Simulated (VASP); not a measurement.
Level of theory: PBE GGA, VASP's PBE PAW potentials (set 64) (plane waves; VASP).

A VASP calculation is set up with these files.

**INCAR**
```
ALGO=Normal
EDIFF=1E-6
ENCUT=300
GGA=PE
ISIF=2
ISMEAR=1
LASPH=.True.
LCHARG=.False.
LMAXMIX=4
LREAL=.False.
LWAVE=.False.
NELM=100
PREC=Accurate
SIGMA=0.05
SYSTEM=SiNi2
```

KPOINTS:
```
Automatic mesh
0
Gamma
6 7 4
0 0 0
```

POSCAR:
```
SiNi2
1
    4.8730450000     0.0000000000     0.0000000000
    0.0000000000     3.6555500000     0.0000000000
    0.0000000000     0.0000000000     6.9229470000
Si Ni
4 8
Direct
  0.2908000000   0.2500000000   0.6133400000
  0.7092000000   0.7500000000   0.3866600000
  0.2092000000   0.7500000000   0.1133400000
  0.7908000000   0.2500000000   0.8866600000
  0.4578800000   0.2500000000   0.2927500000
  0.5421200000   0.7500000000   0.7072500000
  0.0421200000   0.7500000000   0.7927500000
  0.9578800000   0.2500000000   0.2072500000
  0.3288500000   0.2500000000   0.9395500000
  0.6711500000   0.7500000000   0.0604500000
  0.1711500000   0.7500000000   0.4395500000
  0.8288500000   0.2500000000   0.5604500000
```

POTCAR, in this order: Si Ni (PBE.64 set). Program: vasp_std.

At this cut-off the stress carries a Pulay error, which pulls relaxed volumes low.

Problem. Estimate the energy per atom (σ→0), pressure, largest force, band gap (on the k-mesh).

Solution. 
The energy per atom (σ→0) is -5.973 eV/atom and the band gap (on the k-mesh) is none (metal, semimetal or under 0.01 eV). The pressure is 17.95 GPa and the largest force comes out as 0.091 eV/Å.

### OSZICAR
```
...
DAV:  11    -0.716734751525E+02   -0.16678E-02   -0.15644E-01  6903   0.292E+00    0.546E-01
DAV:  12    -0.716723922094E+02    0.10829E-02   -0.16254E-02  5864   0.137E+00    0.204E-01
DAV:  13    -0.716727091425E+02   -0.31693E-03   -0.42357E-03  6839   0.676E-01    0.197E-01
DAV:  14    -0.716722347539E+02    0.47439E-03   -0.77335E-04  8069   0.472E-01    0.108E-01
DAV:  15    -0.716722095719E+02    0.25182E-04   -0.25828E-04  6216   0.165E-01    0.678E-02
DAV:  16    -0.716722110692E+02   -0.14974E-05   -0.14190E-05  6065   0.296E-02    0.640E-02
DAV:  17    -0.716722113779E+02   -0.30867E-06   -0.25854E-07  3188   0.423E-03
   1 F= -.71672211E+02 E0= -.71671543E+02  d E =-.200565E-02
```

The structure comes from a computed database's SiNi2 entry, with the cell scaled to a compressed volume, which is why the pressure is large and positive; how this phase stands against other phases isn't given here. The cell was not relaxed at this level. The run is not spin-polarised, so no magnetic state was tried.
